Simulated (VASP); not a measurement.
## YB6N (a cell with a defect): single point with PBE

Crystal: YB6N (a cell with a defect).

```xyz
8
Lattice="4.3446 0.0047 -0.0022 0.0047 4.4008 0.0115 -0.0022 0.0115 4.3807" Properties=species:S:1:pos:R:3 pbc="T T T"
Y     4.3344    4.3855    0.1043
B     0.8905    2.3599    2.1450
B     2.1955    0.8391    2.1333
B     3.6222    2.1051    2.2669
B     2.2679    3.5722    2.1028
B     2.0704    2.2606    1.1512
B     2.2471    2.3977    3.4867
N     1.8931    1.0857   -0.1101
```

The cell was built by a generator and needn't be a form met in nature.

| Quantity | Value |
| --- | --- |
| Program | VASP 6.6.1 |
| Task | single point |
| Functional | PBE |
| Potentials or basis | VASP PAW PBE potentials, release 64 (Y_sv, B, N) |
| Cutoff | 520 eV |
| k mesh | 3 × 3 × 3 |
| Occupations | gaussian, width 0.1 eV |
| Spin | no spin polarisation |
| Dipole correction | no |
| Further INCAR settings | ALGO = Normal; EDIFF = 1e-07; NBANDS = 27 |

- Pressure: -7.0 GPa
- Largest force: 5.561 eV/Å
- Band gap on the k mesh: none (metal or under the smearing width)

Forces on the atoms (eV/Å):
```
Y   -1.163 -0.511  0.063
B   -1.104 -0.139  1.895
B    0.968  1.013  0.194
B   -2.199  0.925 -0.004
B   -0.264  0.303  1.524
B    2.530 -1.907 -4.570
B    0.251 -1.306  0.677
N    0.981  1.622  0.220
```

Stress tensor (GPa, compression positive):
```
 -8.95   2.44  -5.98
  2.44 -12.56   1.28
 -5.98   1.28   0.60
```

Levels at points of the mesh, in eV from the Fermi level:
```csv
k point,band 14,band 15,band 16,band 17,band 18,band 19,band 20,band 21
"(0.00, 0.00, 0.00)",-3.42,-2.03,-1.44,-0.76,-0.12,1.05,1.30,2.20
```

Wall time 22 s on 1 thread of AMD EPYC 9R45 96-Core Processor (Zen 5) (shared host), peak memory 0.19 GiB.

Caveat: the k mesh is coarse (spacing up to 0.48 Å⁻¹), so the values aren't converged.
